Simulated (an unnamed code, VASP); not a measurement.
# SiSe2: VASP beside the unnamed code

One calculation is typed for both programs; each brings its own data sets. How far apart do they land? The cell is taken from a series of runs on this material, whose earlier steps may have relaxed, scaled, displaced or heated it; both programs get it as it stands.

Calculated with the unnamed code; plane waves, with VASP 6.6.1 beside it; PBE.

### 1. The starting structure

The cell holds 3 atoms: 1 Si and 2 Se. Its edges and angles: a = 3.505 Å, b = 3.453 Å, c = 30.460 Å, α = 90.0°, β = 90.0°, γ = 120.5°. Vacuum lies along c.

### 2. VASP: zone-centre phonons, PBE

Second derivatives magnify differences that forces hide, and they need a tight electronic threshold.

Lines of VASP's logs that name or quote its potential files are left out.

Contents of INCAR:

```
SYSTEM = SiSe2
PREC = Accurate
ENCUT = 500
EDIFF = 1E-08
NELM = 120
ISMEAR = 1
SIGMA = 0.2
LREAL = .FALSE.
ALGO = Normal
GGA = PE
NBANDS = 14
LORBIT = 11
LWAVE = .FALSE.
LCHARG = .FALSE.
ISIF = 2
IBRION = 8
LASPH = .TRUE.
GGA_COMPAT = .FALSE.
NELMDL = -8
KPAR = 2
```

Contents of POSCAR:

```
SiSe2
1.0
    3.5046319766      0.0000000000      0.0000000000
   -1.7523159883      2.9755885516      0.0000000000
    0.0000000000      0.0000000000     30.4600000000
Si Se
1 2
Direct
    0.3332352758      0.6664705515      0.3282994091
    0.6667156955      0.3334313909      0.3804916074
    0.6667156955      0.3334313909      0.2761072108
```

Contents of KPOINTS:

```
Automatic mesh
0
Gamma
15 15 1
0 0 0
```

Potentials, in the order of the species: Si and Se (PBE family, release 64).

The run is started by

```bash
$ mpirun -np 2 vasp_std
```

Numbers of over 12 decimals in the logs are rounded to 6 here.

The log of the run:

```text
[banner, memory and clock lines left out]
running    2 mpi-ranks, on    1 nodes
 distrk:  each k-point on    1 cores,    2 groups
 distr:  one band on    1 cores,    1 groups

 POSCAR found type information on POSCAR SiSe
 POSCAR found :  2 types and       3 ions
 LDA part: xc-table for (Slater+PW92), standard interpolation
 POSCAR, INCAR and KPOINTS ok, starting setup
 FFT: planning ... GRIDC
 FFT: planning ... GRID_SOFT
 FFT: planning ... GRID
 WAVECAR not read
 entering main loop
       N       E                     dE             d eps       ncg     rms          rms(c)
DAV:   1     0.116530209253E+03    0.11653E+03   -0.44277E+03  1792   0.741E+02
DAV:   2     0.140319003949E+01   -0.11513E+03   -0.10654E+03  3136   0.133E+02
DAV:   3    -0.119894936291E+02   -0.13393E+02   -0.13109E+02  2406   0.582E+01
DAV:   4    -0.123511736873E+02   -0.36168E+00   -0.35908E+00  2430   0.114E+01
DAV:   5    -0.123580442775E+02   -0.68706E-02   -0.68684E-02  2338   0.157E+00
DAV:   6    -0.123582685066E+02   -0.22423E-03   -0.22422E-03  2514   0.295E-01
DAV:   7    -0.123582754691E+02   -0.69625E-05   -0.69622E-05  2470   0.467E-02
DAV:   8    -0.123582757415E+02   -0.27242E-06   -0.27211E-06  2668   0.861E-03    0.540E+00
DAV:   9    -0.122206860765E+02    0.13759E+00   -0.14583E-01  2170   0.213E+00    0.319E+00
DAV:  10    -0.121929033478E+02    0.27783E-01   -0.11920E-01  2302   0.196E+00    0.401E-01
DAV:  11    -0.121927040298E+02    0.19932E-03   -0.98213E-03  2242   0.601E-01    0.289E-01
DAV:  12    -0.121926638982E+02    0.40132E-04   -0.75770E-04  2542   0.179E-01    0.109E-01
DAV:  13    -0.121927011358E+02   -0.37238E-04   -0.17907E-04  2466   0.822E-02    0.362E-02
DAV:  14    -0.121927375900E+02   -0.36454E-04   -0.57933E-05  2314   0.448E-02    0.158E-02
[...]
DAV:  21    -0.121928921590E+02   -0.21821E-05   -0.30630E-08  2246   0.545E-04    0.289E-04
DAV:  22    -0.121928940757E+02   -0.19167E-05   -0.24322E-08  2182   0.516E-04    0.130E-04
DAV:  23    -0.121928944830E+02   -0.40724E-06   -0.84380E-09  2084   0.271E-04    0.131E-04
DAV:  24    -0.121928949772E+02   -0.49421E-06   -0.23538E-09  1872   0.199E-04    0.903E-05
DAV:  25    -0.121928951631E+02   -0.18597E-06    0.35141E-11  1748   0.106E-04    0.764E-05
DAV:  26    -0.121928952896E+02   -0.12641E-06    0.26320E-10  1700   0.837E-05    0.199E-05
DAV:  27    -0.121928953076E+02   -0.18041E-07    0.10116E-09  1760   0.388E-05    0.657E-06
DAV:  28    -0.121928953147E+02   -0.71285E-08    0.11456E-09  1592   0.203E-05
   1 F= -.12192895E+02 E0= -.12192392E+02  d E =-.151091E-02
 Linear response reoptimize wavefunctions to high precision
DAV:   1    -0.121928953180E+02   -0.32519E-08    0.11643E-09  1544   0.126E-05
DAV:   2    -0.121928953180E+02    0.10004E-10    0.11785E-09  1772   0.534E-06
DAV:   3    -0.121928953180E+02    0.54570E-11    0.11813E-09  1472   0.231E-06
 Linear response DOF=           6
 Linear response progress:
  Degree of freedom:   1/  6
       N       E                     dE             d eps       ncg     rms          rms(c)
RMM:   1    -0.161757006809E-01   -0.16176E-01    0.49315E-03  7483   0.799E-01
RMM:   2    -0.144854112066E-01    0.16903E-02   -0.10364E-03  5152   0.194E-01    0.685E-02
RMM:   3    -0.144527667984E-01    0.32644E-04   -0.37290E-05  5106   0.379E-02    0.404E-02
RMM:   4    -0.144311687377E-01    0.21598E-04   -0.19624E-05  5103   0.303E-02    0.428E-03
RMM:   5    -0.144116745376E-01    0.19494E-04   -0.79924E-07  5415   0.568E-03    0.166E-03
RMM:   6    -0.144027213648E-01    0.89532E-05   -0.14282E-07  5584   0.201E-03    0.555E-04
RMM:   7    -0.144034447567E-01   -0.72339E-06   -0.15168E-08  5476   0.732E-04    0.957E-05
RMM:   8    -0.144033166017E-01    0.12816E-06    0.26280E-09  5723   0.138E-04    0.315E-05
RMM:   9    -0.144034421389E-01   -0.12554E-06    0.12175E-09  5626   0.633E-05    0.633E-06
RMM:  10    -0.144034171703E-01    0.24969E-07    0.66876E-10  5801   0.128E-05    0.353E-06
RMM:  11    -0.144034203393E-01   -0.31690E-08   -0.11572E-09  5582   0.865E-06    0.728E-07
 first order change of Fermi-energy   0.12149E-03
 force on displaced ion       1 direction 1 :  -3.088  -0.001   0.000
 Linear response progress:
  Degree of freedom:   2/  6
       N       E                     dE             d eps       ncg     rms          rms(c)
RMM:   1    -0.160360559213E-01   -0.16036E-01    0.48290E-03  4216   0.797E-01
RMM:   2    -0.143482884586E-01    0.16878E-02   -0.10415E-03  2902   0.194E-01    0.687E-02
RMM:   3    -0.143148369501E-01    0.33452E-04   -0.38329E-05  2886   0.377E-02    0.405E-02
RMM:   4    -0.142924060711E-01    0.22431E-04   -0.19871E-05  2918   0.300E-02    0.436E-03
RMM:   5    -0.142746181001E-01    0.17788E-04   -0.82320E-07  3106   0.559E-03    0.175E-03
RMM:   6    -0.142650083337E-01    0.96098E-05   -0.16878E-07  3126   0.216E-03    0.543E-04
RMM:   7    -0.142656387336E-01   -0.63040E-06   -0.19711E-08  3128   0.726E-04    0.113E-04
RMM:   8    -0.142655737981E-01    0.64935E-07   -0.85688E-10  3246   0.147E-04    0.334E-05
RMM:   9    -0.142656994118E-01   -0.12561E-06    0.13738E-10  3175   0.675E-05    0.846E-06
RMM:  10    -0.142656771395E-01    0.22272E-07   -0.58712E-10  3289   0.151E-05    0.544E-06
RMM:  11    -0.142656718111E-01    0.53284E-08   -0.11775E-09  3170   0.199E-05    0.304E-06
[...]
Linear response progress:
  Degree of freedom:   3/  6
       N       E                     dE             d eps       ncg     rms          rms(c)
RMM:   1    -0.339063839332E-01   -0.33906E-01    0.72100E-02  4629   0.103E+00
RMM:   2    -0.323320933517E-01    0.15743E-02   -0.21220E-03  2969   0.306E-01    0.119E-01
RMM:   3    -0.318999987386E-01    0.43209E-03   -0.47543E-04  3238   0.820E-02    0.792E-02
RMM:   4    -0.317071782867E-01    0.19282E-03   -0.10062E-04  3017   0.478E-02    0.430E-02
RMM:   5    -0.316123786662E-01    0.94800E-04   -0.52245E-05  3161   0.394E-02    0.900E-03
RMM:   6    -0.316311013838E-01   -0.18723E-04   -0.18415E-06  3169   0.816E-03    0.405E-03
RMM:   7    -0.316485566305E-01   -0.17455E-04   -0.64896E-07  3153   0.411E-03    0.561E-04
RMM:   8    -0.316484049633E-01    0.15167E-06   -0.65078E-08  3251   0.108E-03    0.327E-04
RMM:   9    -0.316480513724E-01    0.35359E-06   -0.52202E-08  3298   0.741E-04    0.986E-05
RMM:  10    -0.316482985241E-01   -0.24715E-06   -0.14360E-08  3236   0.308E-04    0.654E-05
RMM:  11    -0.316482699969E-01    0.28527E-07   -0.38733E-09  3386   0.352E-04    0.390E-05
RMM:  12    -0.316481607486E-01    0.10925E-06    0.94319E-09  3422   0.115E-04    0.136E-05
RMM:  13    -0.316482088688E-01   -0.48120E-07   -0.14826E-08  3425   0.643E-05    0.172E-05
RMM:  14    -0.316481811211E-01    0.27748E-07   -0.69891E-09  3386   0.317E-05    0.128E-05
RMM:  15    -0.316481880552E-01   -0.69341E-08   -0.10827E-09  3425   0.161E-05    0.399E-06
 first order change of Fermi-energy  -0.57993E-05
 force on displaced ion       1 direction 3 :   0.000   0.001 -11.104
 Linear response progress:
  Degree of freedom:   4/  6
       N       E                     dE             d eps       ncg     rms          rms(c)
RMM:   1    -0.741319807465E-01   -0.74132E-01    0.52288E-02  7432   0.157E+00
RMM:   2    -0.743446495938E-01   -0.21267E-03   -0.24967E-03  5037   0.297E-01    0.999E-02
RMM:   3    -0.746090052589E-01   -0.26436E-03   -0.12536E-04  5200   0.636E-02    0.552E-02
RMM:   4    -0.750516212960E-01   -0.44262E-03   -0.67115E-05  5227   0.457E-02    0.727E-03
RMM:   5    -0.750362320247E-01    0.15389E-04   -0.29363E-06  5540   0.975E-03    0.244E-03
RMM:   6    -0.750362628949E-01   -0.30870E-07   -0.89131E-08  5705   0.192E-03    0.114E-03
RMM:   7    -0.750445311402E-01   -0.82682E-05   -0.23338E-08  5321   0.962E-04    0.237E-04
RMM:   8    -0.750463520543E-01   -0.18209E-05    0.12522E-08  5771   0.313E-04    0.618E-05
RMM:   9    -0.750463228399E-01    0.29214E-07    0.49708E-08  5758   0.889E-05    0.260E-05
RMM:  10    -0.750462904572E-01    0.32383E-07    0.20260E-08  5674   0.501E-05    0.948E-06
RMM:  11    -0.750464026903E-01   -0.11223E-06    0.17912E-08  5950   0.137E-05    0.431E-06
RMM:  12    -0.750464177452E-01   -0.15055E-07    0.10718E-08  5387   0.865E-06    0.575E-07
RMM:  13    -0.750464174746E-01    0.27054E-09    0.64627E-09  4649   0.183E-06    0.268E-07
 first order change of Fermi-energy  -0.51247E-04
 force on displaced ion       2 direction 1 :   1.129  -0.000   0.001
 Linear response progress:
  Degree of freedom:   5/  6
       N       E                     dE             d eps       ncg     rms          rms(c)
RMM:   1    -0.737757882162E-01   -0.73776E-01    0.49789E-02  4185   0.157E+00
RMM:   2    -0.738166353560E-01   -0.40847E-04   -0.24623E-03  2859   0.298E-01    0.988E-02
RMM:   3    -0.740807236130E-01   -0.26409E-03   -0.11997E-04  2953   0.626E-02    0.548E-02
RMM:   4    -0.745218394396E-01   -0.44112E-03   -0.65892E-05  2968   0.450E-02    0.733E-03
RMM:   5    -0.745128607903E-01    0.89786E-05   -0.29013E-06  3199   0.873E-03    0.384E-03
RMM:   6    -0.745054304513E-01    0.74303E-05   -0.28247E-07  3146   0.333E-03    0.136E-03
RMM:   7    -0.745124378794E-01   -0.70074E-05   -0.17806E-08  3245   0.104E-03    0.345E-04
RMM:   8    -0.745161812213E-01   -0.37433E-05    0.25068E-09  3042   0.426E-04    0.850E-05
RMM:   9    -0.745165737212E-01   -0.39250E-06    0.10387E-10  3268   0.159E-04    0.343E-05
RMM:  10    -0.745164969691E-01    0.76752E-07   -0.49088E-09  3282   0.523E-05    0.844E-06
RMM:  11    -0.745165893098E-01   -0.92341E-07   -0.92442E-09  3326   0.169E-05    0.474E-06
RMM:  12    -0.745166012709E-01   -0.11961E-07   -0.51444E-09  3312   0.152E-05    0.247E-06
RMM:  13    -0.745166092597E-01   -0.79888E-08   -0.61356E-09  3312   0.125E-05    0.153E-06
 first order change of Fermi-energy  -0.98640E-02
 force on displaced ion       2 direction 2 :   0.000   0.888  -0.112
 Linear response progress:
  Degree of freedom:   6/  6
       N       E                     dE             d eps       ncg     rms          rms(c)
RMM:   1    -0.124847879624E+00   -0.12485E+00    0.60310E-02  3975   0.158E+00
RMM:   2    -0.122648652625E+00    0.21992E-02   -0.32091E-03  2914   0.333E-01    0.110E-01
RMM:   3    -0.122449622254E+00    0.19903E-03   -0.23563E-04  3200   0.781E-02    0.600E-02
RMM:   4    -0.122386721026E+00    0.62901E-04   -0.72343E-05  3077   0.387E-02    0.346E-02
RMM:   5    -0.122392695765E+00   -0.59747E-05   -0.20872E-05  3220   0.244E-02    0.746E-03
RMM:   6    -0.122412508849E+00   -0.19813E-04   -0.74270E-07  3217   0.467E-03    0.226E-03
RMM:   7    -0.122418730916E+00   -0.62221E-05   -0.23952E-07  3228   0.228E-03    0.702E-04
RMM:   8    -0.122419458353E+00   -0.72744E-06   -0.68276E-08  3208   0.937E-04    0.368E-04
RMM:   9    -0.122422786585E+00   -0.33282E-05   -0.11163E-07  3281   0.101E-03    0.202E-04
RMM:  10    -0.122426466855E+00   -0.36803E-05   -0.12136E-07  3318   0.853E-04    0.920E-05
RMM:  11    -0.122427013924E+00   -0.54707E-06   -0.35604E-08  3439   0.371E-04    0.562E-05
RMM:  12    -0.122427073621E+00   -0.59697E-07   -0.33706E-08  3492   0.276E-04    0.272E-05
RMM:  13    -0.122427209720E+00   -0.13610E-06    0.37727E-08  3456   0.139E-04    0.142E-05
RMM:  14    -0.122427279366E+00   -0.69646E-07    0.50071E-08  3517   0.943E-05    0.818E-06
RMM:  15    -0.122427291717E+00   -0.12351E-07   -0.52736E-08  3505   0.601E-05    0.427E-06
RMM:  16    -0.122427320838E+00   -0.29121E-07   -0.53818E-08  3446   0.264E-05    0.346E-06
RMM:  17    -0.122427331984E+00   -0.11146E-07   -0.25566E-08  3289   0.175E-05    0.138E-06
RMM:  18    -0.122427338305E+00   -0.63216E-08   -0.82570E-09  3071   0.858E-06    0.914E-07
 first order change of Fermi-energy   0.18131E+00
 force on displaced ion       2 direction 3 :   0.000  -0.119  -9.858
 Linear response finished
```

Parts of OUTCAR (step 2):

```text
ion  position               nearest neighbor table
   1  0.333  0.666  0.328-   3 2.54   2 2.54   3 2.57   3 2.57   2 2.57   2 2.57
   2  0.667  0.333  0.380-   1 2.54   1 2.57   1 2.57
   3  0.667  0.333  0.276-   1 2.54   1 2.57   1 2.57

  LATTYP: Found a base centered orthorhombic cell.
 ALAT       =     3.5046319766
 B/A-ratio  =     1.6980890270
 C/A-ratio  =     8.6913548137

 Subroutine GETGRP returns: Found  4 space group operations
 (whereof  2 operations were pure point group operations)

The static configuration has the point symmetry C_1h.
 The point group associated with its full space group is C_2v.

 Found     64 irreducible k-points:

   k-points           NKPTS =     64   k-points in BZ     NKDIM =     64   number of bands    NBANDS=     14

   dimension x,y,z NGX =    28 NGY =   28 NGZ =  224
   dimension x,y,z NGXF=    56 NGYF=   56 NGZF=  448

   ENCUT  =  500.0 eV  36.75 Ry    6.06 a.u.   6.39  6.30 55.54*2*pi/ulx,y,z

   NELECT =      16.0000    total number of electrons

 k-points in reciprocal lattice and weights: Automatic mesh
   0.00000000  0.00000000  0.00000000       0.004
   0.06666667  0.00000000  0.00000000       0.018
   0.13333333  0.00000000  0.00000000       0.018
   0.20000000  0.00000000  0.00000000       0.018
   0.26666667  0.00000000  0.00000000       0.018
   0.33333333  0.00000000  0.00000000       0.018
   0.40000000  0.00000000  0.00000000       0.018
   0.46666667  0.00000000  0.00000000       0.018
   0.00000000  0.06666667  0.00000000       0.009
[...]
0.00000000  0.46666667  0.00000000       0.009
   0.06666667  0.46666667  0.00000000       0.009

 average (electrostatic) potential at core
       1 -93.9663       2 -61.5592       3 -61.5592

  Total       -1.0313072     -0.2944148      0.0578211      0.0000000      0.0000000      0.0000000
  in kB       -5.2017974     -1.4849953      0.2916433      0.0000000      0.0000000      0.0000000
  external PRESSURE =      -2.1317165 kB  Pullay stress =       0.0000000 kB

  energy-cutoff  :      500.00
  volume of cell :      317.65
      direct lattice vectors                 reciprocal lattice vectors
     3.504631977  0.000000000  0.000000000     0.285336665  0.168033984  0.000000000
    -1.752315988  2.975588552  0.000000000     0.000000000  0.336067969  0.000000000
     0.000000000  0.000000000 30.460000000     0.000000000  0.000000000  0.032829941

 POSITION                                       TOTAL-FORCE (eV/Angst)
 -----------------------------------------------------------------------------------
      0.00000      1.98314     10.00000         0.000000     -0.000550      0.000000
      1.75232      0.99215     11.58977        -0.000000      0.000275      0.019661
      1.75232      0.99215      8.41023        -0.000000      0.000275     -0.019661
 -----------------------------------------------------------------------------------
    total drift:                               -0.000000     -0.000105     -0.000003

 Eigenvectors and eigenvalues of the dynamical matrix
 ----------------------------------------------------

   1 f  =   10.667914 THz    67.028481 2PiTHz  355.843311 cm-1    44.118928 meV
             X         Y         Z           dx          dy          dz
      0.000000  1.983142 10.000000    -0.000000   -0.000000    0.921439
      1.752316  0.992155 11.589774     0.000000   -0.003382   -0.274707
      1.752316  0.992155  8.410226     0.000000    0.003382   -0.274707

   2 f  =    6.637687 THz    41.705820 2PiTHz  221.409419 cm-1    27.451257 meV
             X         Y         Z           dx          dy          dz
      0.000000  1.983142 10.000000    -0.000000    0.153121   -0.000000
      1.752316  0.992155 11.589774     0.000000   -0.045543   -0.697282
      1.752316  0.992155  8.410226     0.000000   -0.045543    0.697282

   3 f  =    6.034241 THz    37.914253 2PiTHz  201.280609 cm-1    24.955604 meV
             X         Y         Z           dx          dy          dz
      0.000000  1.983142 10.000000     0.000000    0.908582   -0.000000
      1.752316  0.992155 11.589774    -0.000000   -0.271002    0.117461
      1.752316  0.992155  8.410226    -0.000000   -0.271002   -0.117461

   4 f  =    5.625646 THz    35.346977 2PiTHz  187.651355 cm-1    23.265792 meV
             X         Y         Z           dx          dy          dz
      0.000000  1.983142 10.000000     0.921409   -0.000000   -0.000000
      1.752316  0.992155 11.589774    -0.274777    0.000000   -0.000000
      1.752316  0.992155  8.410226    -0.274777    0.000000    0.000000

   5 f  =    0.000561 THz     0.003526 2PiTHz    0.018722 cm-1     0.002321 meV
             X         Y         Z           dx          dy          dz
      0.000000  1.983142 10.000000     0.000000   -0.000000   -0.388500
      1.752316  0.992155 11.589774     0.000000   -0.000223   -0.651563
      1.752316  0.992155  8.410226     0.000000    0.000223   -0.651563

   6 f/i=    0.000112 THz     0.000701 2PiTHz    0.003723 cm-1     0.000462 meV
             X         Y         Z           dx          dy          dz
      0.000000  1.983142 10.000000     0.388593   -0.000000    0.000000
      1.752316  0.992155 11.589774     0.651535   -0.000000    0.000000
      1.752316  0.992155  8.410226     0.651535   -0.000000    0.000000

   7 f/i=    0.001140 THz     0.007165 2PiTHz    0.038038 cm-1     0.004716 meV
             X         Y         Z           dx          dy          dz
      0.000000  1.983142 10.000000     0.000000    0.388629   -0.000000
      1.752316  0.992155 11.589774     0.000000    0.651524    0.000117
      1.752316  0.992155  8.410226     0.000000    0.651524   -0.000117

   8 f/i=    3.321590 THz    20.870168 2PiTHz  110.796330 cm-1    13.736988 meV
             X         Y         Z           dx          dy          dz
      0.000000  1.983142 10.000000     0.000000   -0.000000   -0.004285
      1.752316  0.992155 11.589774     0.000000   -0.707099    0.001519
      1.752316  0.992155  8.410226    -0.000000    0.707099    0.001519

   9 f/i=    3.430588 THz    21.555018 2PiTHz  114.432086 cm-1    14.187764 meV
             X         Y         Z           dx          dy          dz
      0.000000  1.983142 10.000000     0.000000    0.000000    0.000000
      1.752316  0.992155 11.589774    -0.707107   -0.000000    0.000000
      1.752316  0.992155  8.410226     0.707107    0.000000    0.000000

 ELASTIC MODULI CONTR FROM IONIC RELAXATION (kBar)
 Direction    XX          YY          ZZ          XY          YZ          ZX
 --------------------------------------------------------------------------------
 XX          -3.1369     -2.7960    -32.5231     -0.0000      0.0000      0.0000
 YY          -2.7960     -2.4964    -28.6754     -0.0000      0.0000      0.0000
 ZZ         -32.5231    -28.6754   -360.9743     -0.0000     -0.0000     -0.0000
 XY          -0.0000     -0.0000     -0.0000     -0.2301      0.0000     -0.0000
 YZ           0.0000      0.0000     -0.0000      0.0000     -0.0157     -0.0000
 ZX           0.0000      0.0000     -0.0000     -0.0000     -0.0000      0.0000
 --------------------------------------------------------------------------------
```

(Part 1 of 2 ends here.)

[Lines on the potential files, build, host, timing and source positions are cut from VASP's logs without a mark.]

[Logs are printed without paths, hosts, clocks, repeated set-up lines and the standing remarks that a program may print on its own settings, such as how far it seeks lower states.]

[Hosts, paths, dates, database ids (printed as entryN), source tags and the programs' standing remarks are cut or masked in the printed files.]

[VASP runs that did not converge can be left out without a line of their own.]
